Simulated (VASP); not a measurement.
Method: PBE GGA with D3 dispersion (Becke-Johnson damping), VASP's PBE PAW potentials (set 64) (plane waves; VASP 6.6.1).

The input files of a VASP run:

### POSCAR
```
GaN
1
    1.6304085845    -2.8239504664     0.0000000000
    1.6304085845     2.8239504664     0.0000000000
    0.0000000000     0.0000000000     5.3071751051
Ga N
2 2
Direct
  0.6666670000   0.3333330000   0.5000334969
  0.3333330000   0.6666670000   0.0000334969
  0.6666670000   0.3333330000   0.8769665031
  0.3333330000   0.6666670000   0.3769665031
```

**INCAR**
```
! general
SYSTEM =GaN
PREC   =Accurate
ENCUT  =520
LREAL  =.False.
LASPH  =.True.

! electronic loop
EDIFF  =1E-7
NELM   =100
ALGO   =Normal
LMAXMIX=4

! smearing
ISMEAR =0
SIGMA  =0.05

! functional
GGA    =PE
IVDW   =12

! ions
IBRION =2
NSW    =30
ISIF   =4
EDIFFG =-0.01

! output
LWAVE  =.False.
LCHARG =.False.
```

KPOINTS:
```
Automatic mesh
0
Gamma
8 8 4
0 0 0
```

POTCAR, in this order: Ga_d N (PBE.64 set). Program: vasp_std.

Problem. Estimate the energy per atom (σ→0) and the dispersion energy of the whole four-atom cell.

Solution. 
```yaml
energy per atom (σ→0): -6.310 eV/atom
dispersion energy per cell (Ga2N2): -91.4 kJ/mol
```

**OSZICAR**
```
...
       N       E                     dE             d eps       ncg     rms          rms(c)
DAV:   1    -0.242937247313E+02   -0.28740E-03   -0.77043E-03  1432   0.754E-01    0.986E-02
DAV:   2    -0.242935637442E+02    0.16099E-03   -0.49081E-04  1560   0.342E-01    0.598E-02
DAV:   3    -0.242934582254E+02    0.10552E-03   -0.17319E-04  1834   0.212E-01    0.536E-03
DAV:   4    -0.242934621652E+02   -0.39399E-05   -0.47545E-05  1392   0.719E-02    0.367E-03
DAV:   5    -0.242934618204E+02    0.34479E-06   -0.22183E-06  1684   0.152E-02    0.105E-03
DAV:   6    -0.242934618555E+02   -0.35114E-07   -0.51785E-07  1410   0.615E-03
   2 F= -.25241154E+02 E0= -.25241154E+02  d E =-.363555E-04
```

The compound is GaN in the wurtzite structure. This cell is one point of a volume scan, at 1.06 of the reference volume. Symmetry was kept, so distortions that lower it aren't found.
